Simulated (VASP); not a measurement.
Calculation: PBE GGA, VASP's PBE PAW potentials (set 64) (plane waves; VASP).

The input files of a VASP run:

**KPOINTS**
```
Regular mesh
0
Gamma
 11 11 11
0 0 0
```

**POSCAR**
```
SiC
4.2786660
  0.0000000000   0.5000000000   0.5000000000
  0.5000000000   0.0000000000   0.5000000000
  0.5000000000   0.5000000000   0.0000000000
Si C
1 1
Cartesian
  0.2500000000   0.2500000000   0.2500000000
  0.0000000000   0.0000000000   0.0000000000
```

**INCAR**
```
# general
SYSTEM  =  SiC
PREC    =  Accurate
ENCUT   =  400
LREAL   =  .FALSE.
LASPH   =  .TRUE.

# electronic loop
EDIFF   =  1E-6
NELM    =  100
ALGO    =  Normal

# smearing
ISMEAR  =  0
SIGMA   =  0.01

# functional
GGA     =  PE

# ions
ISIF    =  2

# output
LWAVE   =  .FALSE.
LCHARG  =  .FALSE.
```

POTCAR, in this order: Si C (PBE.64 set). Program: vasp_std.

The resulting files:

### OSZICAR
```
       N       E                     dE             d eps       ncg     rms          rms(c)
DAV:   1     0.150943671255E+01    0.15094E+01   -0.36583E+03   904   0.744E+02
DAV:   2    -0.167261870344E+02   -0.18236E+02   -0.17433E+02  1368   0.937E+01
DAV:   3    -0.169912355679E+02   -0.26505E+00   -0.26505E+00  1024   0.141E+01
DAV:   4    -0.169919744585E+02   -0.73889E-03   -0.73889E-03  1456   0.779E-01
DAV:   5    -0.169919746081E+02   -0.14966E-06   -0.14966E-06  1024   0.899E-03    0.938E+00
DAV:   6    -0.150767746141E+02    0.19152E+01   -0.75666E+00   976   0.159E+01    0.421E+00
DAV:   7    -0.150023021205E+02    0.74472E-01   -0.43035E-01  1368   0.453E+00    0.190E+00
DAV:   8    -0.149942857322E+02    0.80164E-02   -0.19572E-02   912   0.127E+00    0.154E-01
DAV:   9    -0.149945621684E+02   -0.27644E-03   -0.67651E-04  1416   0.230E-01    0.104E-01
DAV:  10    -0.149946602116E+02   -0.98043E-04   -0.17367E-04  1160   0.108E-01    0.216E-02
DAV:  11    -0.149946610579E+02   -0.84628E-06   -0.29293E-05  1128   0.344E-02    0.493E-03
DAV:  12    -0.149946613039E+02   -0.24609E-06   -0.10907E-06   696   0.835E-03
   1 F= -.14994661E+02 E0= -.14994661E+02  d E =-.356528E-18
```

**OUTCAR**
```
------------------------ aborting loop because EDIFF is reached ----------------------------------------
  FORCE on cell =-STRESS in cart. coord.  units (eV):
  Direction    XX          YY          ZZ          XY          YZ          ZX
  --------------------------------------------------------------------------------------
  Total        1.9263872      1.9263872      1.9263872     -0.0000000     -0.0000000      0.0000000
  in kB      157.6118949    157.6118949    157.6118949     -0.0000000     -0.0000000      0.0000000
  external PRESSURE =     157.6118949 kB  Pullay stress =       0.0000000 kB
  volume of cell :       19.58
      direct lattice vectors                 reciprocal lattice vectors
     0.000000000  2.139333000  2.139333000    -0.233717705  0.233717705  0.233717705
     2.139333000  0.000000000  2.139333000     0.233717705 -0.233717705  0.233717705
     2.139333000  2.139333000  0.000000000     0.233717705  0.233717705 -0.233717705
  FREE ENERGIE OF THE ION-ELECTRON SYSTEM (eV)
  ---------------------------------------------------
  free  energy   TOTEN  =       -14.9946613039 eV

  energy  without entropy=      -14.9946613039  energy(sigma->0) =      -14.99466130
```
(Selected blocks of OUTCAR.)

At this cut-off the stress carries a Pulay error, which pulls relaxed volumes low.

The structure comes from a computed database's SiC entry; how it stands against other phases isn't given here. The cell was scaled from that entry's and is compressed, hence the large positive pressure; it was not relaxed at this level. The run is one of a series of settings (KPOINTS 11×11×11 Γ-centred mesh against the base run), some of them coarse on purpose.
